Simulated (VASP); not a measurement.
Calculation: LDA (Ceperley-Alder, Perdew-Zunger), VASP's LDA PAW potentials (set 64) (plane waves; VASP 6.6.1).

The input files of a VASP run:

File KPOINTS:
```
kpoints
0
G
  15 15 15
```

File POSCAR:
```
InN
1
    0.0000000000     2.4441320000     2.4441320000
    2.4441320000     0.0000000000     2.4441320000
    2.4441320000     2.4441320000     0.0000000000
In N
1 1
Direct
  0.0000000000   0.0000000000   0.0000000000
  0.2500000000   0.2500000000   0.2500000000
```

**INCAR**
```
LMAXMIX  =  4   # l cut-off of mixed one-centre charges
ISIF  =  2   # forces and stress, cell fixed
NELM  =  100   # most electronic steps
EDIFF  =  1E-6   # SCF stop (eV)
LASPH  =  .True.
LWAVE  =  .False.
LREAL  =  .False.
LCHARG  =  .False.
SIGMA  =  0.1   # width (eV)
ISMEAR  =  -1   # Fermi-Dirac
PREC  =  Accurate
SYSTEM  =  InN
ALGO  =  Normal   # blocked Davidson
ENCUT  =  400   # plane-wave cut-off (eV)
```

POTCAR, in this order: In_d N (LDA.64 set). Program: vasp_std.

At this cut-off the stress carries a Pulay error, which pulls relaxed volumes low. Unless said otherwise, spin-orbit coupling is left out, though it shifts the bands of the heavy elements here.

Task: What does the run give for the energy per atom (σ→0), pressure, band gap (on the k-mesh)?

Result: 
| Item | Result |
|---|---|
| energy per atom (σ→0) | -6.166 eV/atom |
| band gap (on the k-mesh) | none (metal, semimetal or under 0.01 eV) |
| pressure | 3.04 GPa |

**OSZICAR**
```
...
DAV:   6    -0.124077454975E+02    0.22385E+01   -0.78195E+00  4675   0.536E+01    0.668E+00
DAV:   7    -0.123661887057E+02    0.41557E-01   -0.52148E-01  3249   0.871E+00    0.237E+00
DAV:   8    -0.123383644898E+02    0.27824E-01   -0.82122E-02  3730   0.280E+00    0.593E-01
DAV:   9    -0.123320744434E+02    0.62900E-02   -0.69379E-03  4905   0.182E+00    0.255E-01
DAV:  10    -0.123319740235E+02    0.10042E-03   -0.10360E-03  3320   0.297E-01    0.102E-01
DAV:  11    -0.123319803493E+02   -0.63258E-05   -0.40955E-05  4104   0.618E-02    0.271E-02
DAV:  12    -0.123319809959E+02   -0.64662E-06   -0.76504E-06  3310   0.265E-02
   1 F= -.12331981E+02 E0= -.12331643E+02  d E =-.676388E-03
```

The structure is zinc-blende InN from a computed database's entry, with the cell scaled from the database's size, so the pressure and gap belong to this scaled cell; how the phase stands against other phases isn't given here. The cell was not relaxed at this level. The run is one of a series of settings (GGA removed, POTCAR In_d N (LDA.64 set) against the base run), some of them coarse on purpose.
